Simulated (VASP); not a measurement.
VASP runs on TiO$_{2}$ (space group I4_1/amd) share one base input (PBE GGA, plane waves, VASP's PBE PAW potentials (set 64)) and change the settings named in each case.

**KPOINTS**
```
Automatic mesh
0
Gamma
12 12 12
0 0 0
```

INCAR:
```
LMAXMIX = 4
ISIF = 2   # forces and stress, cell fixed
NELM = 100   # most electronic steps
LREAL = F
LCHARG = F
ENCUT = 400   # plane-wave cut-off (eV)
ALGO = Normal   # blocked Davidson
EDIFF = 1E-6   # SCF stop (eV)
LWAVE = F
ISMEAR = 0   # Gaussian
SYSTEM = TiO2
LASPH = T   # aspherical one-centre terms
SIGMA = 0.01   # width (eV)
PREC = Accurate
GGA = PE   # PBE
```

POSCAR:
```
TiO2
1
   -1.8912700000     1.8912700000     4.8075100000
    1.8912700000    -1.8912700000     4.8075100000
    1.8912700000     1.8912700000    -4.8075100000
Ti O
2 4
Direct
  0.0000000000   0.0000000000   0.0000000000
  0.7500000000   0.2500000000   0.5000000000
  0.9571500000   0.4571500000   0.5000000000
  0.2071500000   0.2071500000   0.0000000000
  0.7928500000   0.7928500000   0.0000000000
  0.5428500000   0.0428500000   0.5000000000
```

POTCAR, in this order: Ti_sv O (PBE.64 set). Program: vasp_std.

| change | E(σ→0) (eV/atom) | pressure (GPa) | largest force (eV/Å) | gap on the mesh (eV) |
|---|---|---|---|---|
| base run | -8.9832 | -2.05 | 0.066 | 2.13 |
| LDAU = .TRUE., LDAUJ = 0 0, LDAUL = 2 -1, LDAUTYPE = 2, LDAUU = 1.0 0 | -8.7495 | (withheld) | (withheld) | (withheld) |
| LDAU = .TRUE., LDAUJ = 0 0, LDAUL = 2 -1, LDAUTYPE = 2, LDAUU = 2.0 0 | -8.5203 | 1.59 | 0.113 | 2.40 |
| LDAU = .TRUE., LDAUJ = 0 0, LDAUL = 2 -1, LDAUTYPE = 2, LDAUU = 3.0 0 | -8.2954 | 3.44 | 0.137 | 2.54 |
| LDAU = .TRUE., LDAUJ = 0 0, LDAUL = 2 -1, LDAUTYPE = 2, LDAUU = 4.0 0 | -8.0749 | 5.32 | 0.163 | 2.70 |
| LDAU = .TRUE., LDAUJ = 0 0, LDAUL = 2 -1, LDAUTYPE = 2, LDAUU = 5.0 0 | -7.8589 | 7.22 | 0.190 | 2.86 |
| LDAU = .TRUE., LDAUJ = 0 0, LDAUL = 2 -1, LDAUTYPE = 2, LDAUU = 6.0 0 | -7.6473 | 9.14 | 0.218 | 3.02 |
| LDAU = .TRUE., LDAUJ = 0 0, LDAUL = 2 -1, LDAUTYPE = 2, LDAUU = 7.0 0 | -7.4400 | (withheld) | (withheld) | (withheld) |
| LDAU = .TRUE., LDAUJ = 0 0, LDAUL = 2 -1, LDAUTYPE = 2, LDAUU = 8.0 0 | -7.2372 | 13.03 | 0.279 | 3.38 |

Q: Fill in the missing entries.

A: 
- LDAU = .TRUE., LDAUJ = 0 0, LDAUL = 2 -1, LDAUTYPE = 2, LDAUU = 7.0 0, pressure (GPa): 11.06
- LDAU = .TRUE., LDAUJ = 0 0, LDAUL = 2 -1, LDAUTYPE = 2, LDAUU = 7.0 0, largest force (eV/Å): 0.248
- LDAU = .TRUE., LDAUJ = 0 0, LDAUL = 2 -1, LDAUTYPE = 2, LDAUU = 7.0 0, gap on the mesh (eV): 3.20
- LDAU = .TRUE., LDAUJ = 0 0, LDAUL = 2 -1, LDAUTYPE = 2, LDAUU = 1.0 0, pressure (GPa): -0.24
- LDAU = .TRUE., LDAUJ = 0 0, LDAUL = 2 -1, LDAUTYPE = 2, LDAUU = 1.0 0, largest force (eV/Å): 0.089
- LDAU = .TRUE., LDAUJ = 0 0, LDAUL = 2 -1, LDAUTYPE = 2, LDAUU = 1.0 0, gap on the mesh (eV): 2.26

Energies of different potentials or functionals have different zeros.  At 400 eV the pressure can carry a Pulay error.

Left out are runs that ran out of time, are held back, or changed the cell or the kind of run, fixed moments of cells without a moment, rows past the twelfth, gaps on odd meshes, pressures of charged cells and columns that move by less than the noise.

The structure comes from a computed database's TiO2 entry; how it stands against other phases isn't given here. The cell was not relaxed at this level, forces remain on its atoms.
